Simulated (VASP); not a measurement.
Computed with PBEsol GGA, VASP's PBE PAW potentials (set 64) (plane waves; VASP). Each cell was relaxed at this level, without spin-orbit coupling.

Question: Which of these comes out without a gap?
A. BaS3, P-42_1m (113)
B. Si, Fd-3m (227)
C. Cu, Fm-3m (225)
D. WS2, P6_3/mmc (194)

Answer: C, Cu, Fm-3m (225). The others have gaps of 1.07 eV (WS2, P6_3/mmc (194)), 0.46 eV (Si, Fd-3m (227)), 1.32 eV (BaS3, P-42_1m (113)).
